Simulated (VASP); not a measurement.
# CoPS3: magnetic orders

Is CoPS3 a ferromagnet or an antiferromagnet at this level? The start is a computed cell from the Materials Project.

Method: PBEsol, DFT+U (Co d 3.5 eV), spin-polarised, from parallel moments; plane waves and PAW (Co, P, S), in the first sound run; inputs show where later runs differ, in VASP 6.6.1.

## Step 1: The starting structure

It takes space group C2/m (No. 12, monoclinic). The conventional cell has a = 5.770 Å, b = 9.993 Å, c = 6.860 Å, α = 90.00°, β = 106.34°, γ = 90.00°. Co has 6 S at 2.35 to 2.36 Å nearest. P has 3 S at 2.07 to 2.08 Å and 1 P at 2.16 Å nearest. Nearest to S lie 1 P at 2.07 Å and 2 Co at 2.35 Å. S has 1 P at 2.08 Å and 2 Co at 2.36 Å nearest. Farther neighbours and most contacts between anions are not listed.

## Step 2: Magnetic order, 10 atoms, start order ferro

Each run starts from other signs of the moments at the same geometry and cutoff; gentle mixing helps it keep them. Any wave vector in a name is a fraction of the reciprocal vectors of the first cell as typed.

INCAR

```
SYSTEM = CoPS3
PREC = Normal
ENCUT = 350
EDIFF = 1E-06
NELM = 150
ISMEAR = -1
SIGMA = 0.02
LREAL = .FALSE.
ALGO = Normal
GGA = PS
NBANDS = 47
ISPIN = 2
MAGMOM = 3 3 0 0 0 0 0 0 0 0
LDAU = .TRUE.
LDAUTYPE = 2
LDAUL = 2 -1 -1
LDAUU = 3.5 0 0
LDAUJ = 0 0 0
LDAUPRINT = 1
LASPH = .TRUE.
LMAXMIX = 4
LORBIT = 11
LWAVE = .FALSE.
LCHARG = .TRUE.
KPAR = 4
AMIX = 0.2
BMIX = 1E-04
AMIX_MAG = 0.8
BMIX_MAG = 1E-04
```

POSCAR

```
CoPS3
1.0
    2.8852120000     -4.9964340000      0.0000000000
    2.8852120000      4.9964340000      0.0000000000
   -1.9294690000      0.0000000000      6.5826710000
Co P S
2 2 6
Direct
    0.3332840000      0.6667160000      0.5000000000
    0.6667160000      0.3332840000      0.5000000000
    0.0556550000      0.0556550000      0.6643210000
    0.9443450000      0.9443450000      0.3356790000
    0.0727000000      0.4273870000      0.7173930000
    0.5726130000      0.9273000000      0.2826070000
    0.2811000000      0.2811000000      0.2818470000
    0.7189000000      0.7189000000      0.7181530000
    0.4273870000      0.0727000000      0.7173930000
    0.9273000000      0.5726130000      0.2826070000
```

KPOINTS

```
Automatic mesh
0
Gamma
6 6 6
0 0 0
```

The projector-augmented-wave data sets are Co, P and S (PBE family, release 64).

On the command line:

```console
mpirun -np 4 vasp_std
```

Log:

```text
[banner, memory and clock lines left out]
running    4 mpi-ranks, on    1 nodes
 distrk:  each k-point on    1 cores,    4 groups
 distr:  one band on    1 cores,    1 groups

 POSCAR found type information on POSCAR CoP S
 POSCAR found :  3 types and      10 ions
|                                                                             |
|               ----> ADVICE to this user running VASP <----                  |
|                                                                             |
|     You enforced a specific xc type in the INCAR file but a different       |
|     [... a line on the potential file left out ...]
|     I HOPE YOU KNOW WHAT YOU ARE DOING!                                     |
|                                                                             |

 LDA part: xc-table for (Slater+PW92), standard interpolation
 POSCAR, INCAR and KPOINTS ok, starting setup
 FFT: planning ... GRIDC
 FFT: planning ... GRID_SOFT
 FFT: planning ... GRID
 WAVECAR not read
 entering main loop
       N       E                     dE             d eps       ncg     rms          rms(c)
DAV:   1     0.400591687712E+03    0.40059E+03   -0.21010E+04 12784   0.931E+02
DAV:   2    -0.484012912942E+01   -0.40543E+03   -0.38018E+03 13787   0.248E+02
DAV:   3    -0.519102962086E+02   -0.47070E+02   -0.45684E+02 16256   0.978E+01
DAV:   4    -0.535700434931E+02   -0.16597E+01   -0.16456E+01 15813   0.205E+01
DAV:   5    -0.536311469884E+02   -0.61103E-01   -0.61048E-01 17292   0.370E+00    0.346E+01
DAV:   6    -0.528494960579E+02    0.78165E+00   -0.43048E+01 17661   0.715E+01    0.326E+01
DAV:   7    -0.503702095402E+02    0.24793E+01   -0.71700E+00 16929   0.500E+01    0.196E+01
DAV:   8    -0.510023373893E+02   -0.63213E+00   -0.46335E+00 19152   0.143E+01    0.128E+01
DAV:   9    -0.512140912228E+02   -0.21175E+00   -0.15924E+00 19099   0.145E+01    0.676E+00
DAV:  10    -0.513033026023E+02   -0.89211E-01   -0.49004E-01 19382   0.896E+00    0.331E+00
DAV:  11    -0.514269723583E+02   -0.12367E+00   -0.26752E-01 19259   0.463E+00    0.151E+00
DAV:  12    -0.514756194282E+02   -0.48647E-01   -0.74532E-02 16896   0.191E+00    0.834E-01
DAV:  13    -0.514921852701E+02   -0.16566E-01   -0.85860E-03 18002   0.696E-01    0.607E-01
DAV:  14    -0.515040246424E+02   -0.11839E-01   -0.48530E-03 20139   0.688E-01    0.317E-01
DAV:  15    -0.515070160881E+02   -0.29914E-02   -0.30599E-03 18721   0.407E-01    0.145E-01
DAV:  16    -0.515073165992E+02   -0.30051E-03   -0.78538E-04 16115   0.318E-01    0.577E-02
DAV:  17    -0.515073827504E+02   -0.66151E-04   -0.20021E-04 17393   0.101E-01    0.406E-02
DAV:  18    -0.515073910102E+02   -0.82599E-05   -0.27697E-05 17375   0.361E-02    0.272E-02
DAV:  19    -0.515074028159E+02   -0.11806E-04   -0.22663E-05 18561   0.459E-02    0.142E-02
DAV:  20    -0.515074069059E+02   -0.40900E-05   -0.11090E-05 17027   0.220E-02    0.673E-03
DAV:  21    -0.515074083493E+02   -0.14434E-05   -0.23610E-06 10469   0.123E-02    0.527E-03
DAV:  22    -0.515074093159E+02   -0.96669E-06   -0.21220E-06  8444   0.795E-03
   1 F= -.51507409E+02 E0= -.51507409E+02  d E =-.150250E-08  mag=     6.0003
```

The job ended after 2.8 min (4 MPI ranks of AMD EPYC 7R43, shared host; peak memory 1.9 GiB; 11 min of CPU time).

Lines that name or quote the potential files are left out of all logs, and their timing lines are given in words.

From OUTCAR (step 2):

```text
ion  position               nearest neighbor table
   1  0.333  0.667  0.500-   9 2.35  10 2.35   5 2.35   6 2.35   7 2.36   8 2.36
   2  0.667  0.333  0.500-   5 2.35   6 2.35   9 2.35  10 2.35   7 2.36   8 2.36
   3  0.056  0.056  0.664-   5 2.07   9 2.07   8 2.08   4 2.16
   4  0.944  0.944  0.336-   6 2.07  10 2.07   7 2.08   3 2.16
   5  0.073  0.427  0.717-   3 2.07   2 2.35   1 2.35
   6  0.573  0.927  0.283-   4 2.07   2 2.35   1 2.35
   7  0.281  0.281  0.282-   4 2.08   2 2.36   1 2.36
   8  0.719  0.719  0.718-   3 2.08   2 2.36   1 2.36
   9  0.427  0.073  0.717-   3 2.07   1 2.35   2 2.35
  10  0.927  0.573  0.283-   4 2.07   1 2.35   2 2.35

  LATTYP: Found a base centered monoclinic cell.
 ALAT       =     5.7704240000
 B/A-ratio  =     1.7317389502
 C/A-ratio  =     1.1887552063
 COS(beta)  =    -0.2812792192

 Subroutine GETGRP returns: Found  4 space group operations
 (whereof  4 operations were pure point group operations)

The static configuration has the point symmetry C_2h.

 Found     68 irreducible k-points:

   k-points           NKPTS =     68   k-points in BZ     NKDIM =     68   number of bands    NBANDS=     47

   dimension x,y,z NGX =    28 NGY =   28 NGZ =   32
   dimension x,y,z NGXF=    56 NGYF=   56 NGZF=   64

   ENCUT  =  350.0 eV  25.72 Ry    5.07 a.u.   8.80  8.80 10.46*2*pi/ulx,y,z

   NELECT =      64.0000    total number of electrons

 k-points in reciprocal lattice and weights: Automatic mesh
   0.00000000  0.00000000  0.00000000       0.005
   0.16666667  0.00000000  0.00000000       0.019
   0.33333333  0.00000000  0.00000000       0.019
   0.50000000  0.00000000  0.00000000       0.009
   0.16666667  0.16666667  0.00000000       0.009
   0.33333333  0.16666667  0.00000000       0.019
   0.50000000  0.16666667 -0.00000000       0.019
  -0.33333333  0.16666667 -0.00000000       0.019
  -0.16666667  0.16666667  0.00000000       0.009
[...]
-0.33333333  0.33333333  0.50000000       0.009
   0.50000000  0.50000000  0.50000000       0.005

atom =   1  type =  1  l = 2

 onsite density matrix

spin component  1

  0.9529  0.0260 -0.0000  0.0000 -0.0000
  0.0260  0.9765 -0.0000 -0.0000  0.0000
 -0.0000 -0.0000  0.9574 -0.0001 -0.0002
  0.0000 -0.0000 -0.0001  0.9764 -0.0260
 -0.0000  0.0000 -0.0002 -0.0260  0.9532

spin component  2

  0.5993 -0.3163  0.0000 -0.0000  0.0000
 -0.3163  0.5854 -0.0000 -0.0000 -0.0000
  0.0000 -0.0000  0.0629  0.0016  0.0013
 -0.0000 -0.0000  0.0016  0.5873  0.3153
  0.0000 -0.0000  0.0013  0.3153  0.6000

 occupancies and eigenvectors

  o =  0.0629  v =  0.0000  0.0000  0.0000  0.0000  0.0000  0.0000 -0.0000 -1.0000  0.0023  0.0011      0.0000  0.0000  0.0000  0.0000  0.0000  0.0000  0.0000  0.0000  0.0000  0.0000
  o =  0.2760  v =  0.0000  0.0000  0.0000  0.0000  0.0000  0.6993  0.7148 -0.0000  0.0000 -0.0000      0.0000  0.0000  0.0000  0.0000  0.0000  0.0000  0.0000  0.0000  0.0000  0.0000
  o =  0.2783  v =  0.0000  0.0000  0.0000  0.0000  0.0000  0.0000  0.0000 -0.0008 -0.7142  0.6999      0.0000  0.0000  0.0000  0.0000  0.0000  0.0000  0.0000  0.0000  0.0000  0.0000
  o =  0.9087  v =  0.0000  0.0000  0.0000  0.0000  0.0000 -0.7148  0.6993 -0.0000  0.0000 -0.0000      0.0000  0.0000  0.0000  0.0000  0.0000  0.0000  0.0000  0.0000  0.0000  0.0000
  o =  0.9089  v =  0.0000  0.0000  0.0000  0.0000  0.0000  0.0000 -0.0000 -0.0024 -0.6999 -0.7142      0.0000  0.0000  0.0000  0.0000  0.0000  0.0000  0.0000  0.0000  0.0000  0.0000
  o =  0.9362  v = -0.8405  0.5418 -0.0000  0.0000 -0.0000  0.0000  0.0000  0.0000  0.0000  0.0000      0.0000  0.0000  0.0000  0.0000  0.0000  0.0000  0.0000  0.0000  0.0000  0.0000
  o =  0.9363  v =  0.0000 -0.0000 -0.0130 -0.5445 -0.8387  0.0000  0.0000  0.0000  0.0000  0.0000      0.0000  0.0000  0.0000  0.0000  0.0000  0.0000  0.0000  0.0000  0.0000  0.0000
  o =  0.9574  v =  0.0000  0.0000  0.9999 -0.0075 -0.0107  0.0000  0.0000  0.0000  0.0000  0.0000      0.0000  0.0000  0.0000  0.0000  0.0000  0.0000  0.0000  0.0000  0.0000  0.0000
  o =  0.9933  v =  0.0000 -0.0000  0.0005  0.8387 -0.5445  0.0000  0.0000  0.0000  0.0000  0.0000      0.0000  0.0000  0.0000  0.0000  0.0000  0.0000  0.0000  0.0000  0.0000  0.0000
  o =  0.9933  v = -0.5418 -0.8405  0.0000 -0.0000  0.0000  0.0000  0.0000  0.0000  0.0000  0.0000      0.0000  0.0000  0.0000  0.0000  0.0000  0.0000  0.0000  0.0000  0.0000  0.0000

atom =   2  type =  1  l = 2

 onsite density matrix

spin component  1

spin component  2

 occupancies and eigenvectors

 average (electrostatic) potential at core
       1 -83.5854       2 -83.5854       3 -85.1262       4 -85.1262       5 -86.6189
       6 -86.6189       7 -86.6381       8 -86.6381       9 -86.6189      10 -86.6189

 E-fermi :   5.6510

 spin component 1
 k-point     1 :       0.0000    0.0000    0.0000
  band No.  band energies     occupation
    ...
     31       3.6605      1.00000
     32       4.0952      1.00000
     33       4.1778      1.00000
     34       4.9663      1.00000
     35       4.9880      1.00000
     36       6.8035      0.00000
     37       7.2942      0.00000
     38       8.2815      0.00000
     39       8.3713      0.00000
     40       8.7115      0.00000
    ...

 k-point     2 :       0.1667    0.0000    0.0000
  band No.  band energies     occupation
    ...
     31       3.4255      1.00000
     32       4.2269      1.00000
     33       4.3214      1.00000
     34       4.4674      1.00000
     35       4.8567      1.00000
     36       7.1454      0.00000
     37       7.5624      0.00000
     38       8.4143      0.00000
     39       8.4497      0.00000
     40       8.6157      0.00000
    ...

 k-point     3 :       0.3333    0.0000    0.0000
  band No.  band energies     occupation
    ...
     31       3.3433      1.00000
     32       4.0822      1.00000
     33       4.2131      1.00000
     34       4.5739      1.00000
     35       4.7796      1.00000
     36       7.2744      0.00000
     37       7.4045      0.00000
     38       8.2915      0.00000
     39       8.5177      0.00000
     40       8.7835      0.00000
    ...

 k-point     4 :       0.5000    0.0000    0.0000
  band No.  band energies     occupation
    ...
     31       3.5098      1.00000
     32       3.8915      1.00000
     33       4.0843      1.00000
     34       4.7178      1.00000
     35       4.9320      1.00000
     36       7.0189      0.00000
     37       7.2222      0.00000
     38       8.1363      0.00000
     39       8.5093      0.00000
     40       8.5256      0.00000
    ...

 k-point     5 :       0.1667    0.1667    0.0000
  band No.  band energies     occupation
    ...
     31       3.2931      1.00000
     32       3.7904      1.00000
     33       4.4700      1.00000
     34       4.4863      1.00000
     35       4.7951      1.00000
     36       7.1775      0.00000
     37       7.3412      0.00000
     38       8.4728      0.00000
     39       8.5712      0.00000
     40       8.6308      0.00000
    ...

 k-point     6 :       0.3333    0.1667    0.0000
  band No.  band energies     occupation
    ...
     31       3.3970      1.00000
     32       3.9890      1.00000
     33       4.2217      1.00000
     34       4.6083      1.00000
     35       4.9596      1.00000
     36       6.8654      0.00000
     37       7.0826      0.00000
     38       8.0377      0.00000
     39       8.4043      0.00000
     40       8.5512      0.00000
    ...

  Total        2.8055963      2.7960632      6.5158215      0.0000000      0.0000000      0.0082413
  in kB       23.6845823     23.6041047     55.0059574      0.0000000      0.0000000      0.0695726
  external PRESSURE =      34.0982148 kB  Pullay stress =       0.0000000 kB

  energy-cutoff  :      350.00
  volume of cell :      189.79
      direct lattice vectors                 reciprocal lattice vectors
     2.885212000 -4.996434000  0.000000000     0.173297491 -0.100071371  0.050795815
     2.885212000  4.996434000  0.000000000     0.173297491  0.100071371  0.050795815
    -1.929469000  0.000000000  6.582671000     0.000000000  0.000000000  0.151914018

 POSITION                                       TOTAL-FORCE (eV/Angst)
 -----------------------------------------------------------------------------------
      1.92048      1.66597      3.29134         0.000000     -0.006712      0.000000
      1.92048     -1.66597      3.29134         0.000000      0.006712      0.000000
     -0.96063      0.00000      4.37301        -0.008433     -0.000000     -0.043571
      4.80159      0.00000      2.20966         0.008433     -0.000000      0.043571
      0.05867      1.77217      4.72236        -0.399906     -0.718341      0.860929
      3.78229      1.77217      1.86031         0.399906     -0.718341     -0.860929
      1.07825      0.00000      1.85531        -0.825384     -0.000000     -0.844802
      2.76270      0.00000      4.72736         0.825384     -0.000000      0.844802
      0.05867     -1.77217      4.72236        -0.399906      0.718341      0.860929
      3.78229     -1.77217      1.86031         0.399906      0.718341     -0.860929
 -----------------------------------------------------------------------------------
    total drift:                               -0.000000     -0.000000      0.000000

  FREE ENERGIE OF THE ION-ELECTRON SYSTEM (eV)
  ---------------------------------------------------
  free  energy   TOTEN  =       -51.5074093159 eV

  energy  without entropy=      -51.5074093144  energy(sigma->0) =      -51.50740932

 total charge
# of ion       s       p       d       tot
------------------------------------------
    1        0.385   0.492   7.223   8.101
    2        0.385   0.492   7.223   8.101
    3        0.999   1.413   0.000   2.413
    4        0.999   1.413   0.000   2.413
    5        1.355   2.347   0.000   3.701
    6        1.355   2.347   0.000   3.701
    7        1.354   2.347   0.000   3.700
    8        1.354   2.347   0.000   3.700
    9        1.355   2.347   0.000   3.701
   10        1.355   2.347   0.000   3.701
--------------------------------------------------
tot         10.895  17.891  14.447  43.233

 magnetization (x)
# of ion       s       p       d       tot
------------------------------------------
    1        0.013   0.014   2.381   2.408
    2        0.013   0.014   2.381   2.408
    3        0.001   0.015   0.000   0.017
    4        0.001   0.015   0.000   0.017
    5        0.013   0.087   0.000   0.099
    6        0.013   0.087   0.000   0.099
    7        0.013   0.086   0.000   0.099
    8        0.013   0.086   0.000   0.099
    9        0.013   0.087   0.000   0.099
   10        0.013   0.087   0.000   0.099
--------------------------------------------------
tot          0.105   0.579   4.762   5.445

[... 6 further parts left out ...]
```

The magnetic state follows from one typed start and may not be the lowest. The gap is read on the k-mesh alone, so it is an upper bound where the band edges lie off the mesh. The PAW data sets were made with PBE, which is usual practice but a small mismatch for other functionals.

This step gave:

* electronic cycles: 22
* electrons: 64
* free energy (TOTEN): -51.5074 eV
* Fermi energy: 5.651 eV
* moment of the cell, from the last line of the log: 6.000 μB
* metallic: no
* gap on the k-mesh: 0.6266 eV
* least direct gap on the k-mesh: 0.7401 eV

Spin moment in the PAW sphere by atom:

```csv
atom,spin moment in the PAW sphere (μB)
Co1,2.41
Co2,2.41
P3,0.02
P4,0.02
S5,0.10
S6,0.10
S7,0.10
S8,0.10
S9,0.10
S10,0.10
```

Force by atom:

```csv
atom,x (eV/Å),y (eV/Å),z (eV/Å),size
Co1,0.00,-0.01,0.00,0.01
Co2,0.00,0.01,0.00,0.01
P3,-0.01,0.00,-0.04,0.04
P4,0.01,0.00,0.04,0.04
S5,-0.40,-0.72,0.86,1.19
S6,0.40,-0.72,-0.86,1.19
S7,-0.83,0.00,-0.84,1.18
S8,0.83,0.00,0.84,1.18
S9,-0.40,0.72,0.86,1.19
S10,0.40,0.72,-0.86,1.19
```

Spin density in the ac plane of the conventional cell at fractional y = 0.000, with atoms of P and S within 0.2 Å of it.

Ten even steps from '0' (-0.008 e/Å³) to '9' (0.054 e/Å³), each cell a mean:
```
1111111111111111
2222111111112222
2332211111123432
3543221111235532
4553221112302322
1222221124524310
1122211124799411
2221110012576322
2211100000122212
2211110000011112
2223432100011122
1136985211111221
0136866311122210
2122024211222343
3234222111223465
2345421111222343
2233211111112222
1222111111111111
1111111111111111
```
Columns run along a (5.8 Å), rows up along c (6.9 Å), edges of the conventional cell, whose origin can differ from the input's. Atoms in or near the plane, at fractional coordinates: P at (0.06, 0.66), P at (0.94, 0.34), S at (0.28, 0.28), S at (0.72, 0.72).

Valence density in the ac plane of the conventional cell at fractional y = 0.000, with atoms of P and S within 0.2 Å of it. It is the smooth field of the valence electrons, not physical close to the nuclei.

Values in e/Å³, 19 rows by 16 columns, each cell a mean:
```
 0.0  0.0  0.0  0.0  0.0  0.0  0.0  0.0  0.0  0.0  0.0  0.0  0.1  0.1  0.1  0.0
 0.1  0.0  0.0  0.0  0.0  0.0  0.0  0.0  0.0  0.0  0.1  0.2  0.2  0.2  0.1  0.1
 0.1  0.1  0.1  0.1  0.1  0.0  0.0  0.0  0.0  0.1  0.3  0.6  0.7  0.5  0.3  0.2
 0.4  0.4  0.4  0.3  0.2  0.1  0.0  0.0  0.1  0.3  0.7  1.1  1.1  0.9  0.6  0.4
 0.6  0.5  0.6  0.5  0.2  0.1  0.1  0.1  0.2  0.6  0.9  0.6  0.6  1.1  0.8  0.7
 0.3  0.0  0.5  0.5  0.3  0.1  0.1  0.1  0.3  0.8  0.8  0.2  0.6  1.1  1.0  0.9
 0.1  0.0  0.5  0.4  0.2  0.1  0.1  0.1  0.3  0.8  1.1  1.0  1.0  0.9  0.8  0.7
 0.6  0.6  0.5  0.3  0.1  0.1  0.1  0.1  0.3  0.5  0.8  0.8  0.6  0.5  0.6  0.7
 0.9  0.7  0.4  0.2  0.1  0.1  0.1  0.1  0.2  0.3  0.3  0.3  0.2  0.3  0.4  0.8
 0.9  0.6  0.3  0.2  0.2  0.2  0.2  0.2  0.2  0.1  0.1  0.1  0.1  0.2  0.5  0.8
 0.9  0.6  0.4  0.3  0.4  0.5  0.5  0.3  0.2  0.1  0.1  0.1  0.1  0.3  0.6  0.9
 0.5  0.7  0.6  0.7  0.9  1.0  0.9  0.4  0.2  0.1  0.1  0.1  0.2  0.5  0.5  0.3
 0.5  0.9  1.0  1.1  0.7  0.8  1.0  0.5  0.2  0.1  0.1  0.1  0.3  0.6  0.2 -0.2
 0.8  0.9  1.1  0.9  0.1  0.5  0.9  0.4  0.1  0.1  0.1  0.2  0.4  0.6  0.4  0.4
 0.5  0.6  0.9  1.0  0.9  1.0  0.7  0.2  0.1  0.0  0.1  0.1  0.3  0.5  0.5  0.5
 0.2  0.3  0.6  0.9  1.0  0.7  0.3  0.1  0.0  0.0  0.1  0.1  0.2  0.2  0.2  0.2
 0.1  0.2  0.3  0.4  0.4  0.2  0.1  0.0  0.0  0.0  0.0  0.0  0.1  0.1  0.1  0.1
 0.0  0.1  0.1  0.1  0.1  0.1  0.0  0.0  0.0  0.0  0.0  0.0  0.0  0.0  0.0  0.0
 0.0  0.0  0.0  0.0  0.0  0.0  0.0  0.0  0.0  0.0  0.0  0.0  0.0  0.0  0.0  0.0
```
Columns run along a (5.8 Å), rows up along c (6.9 Å), edges of the conventional cell, whose origin can differ from the input's. Atoms in or near the plane, at fractional coordinates: P at (0.06, 0.66), P at (0.94, 0.34), S at (0.28, 0.28), S at (0.72, 0.72).

The largest moment at the end is 2.41 μB, and the moments of the cell sum to 6.00 μB.

[end of part 1 of 3]

[Lines on the potential files, build, host, timing and source positions are cut from VASP's logs without a mark.]

[Logs are printed without paths, hosts, clocks, repeated set-up lines and the standing remarks that a program may print on its own settings, such as how far it seeks lower states.]

[Hosts, paths, dates, database ids (printed as entryN), source tags and the programs' standing remarks are cut or masked in the printed files.]

[Runs that stopped without an error message from VASP are left out.]

[In band tables of VASP the shares of atoms and orbitals are scaled to a sum of 1 inside the atoms' spheres.]
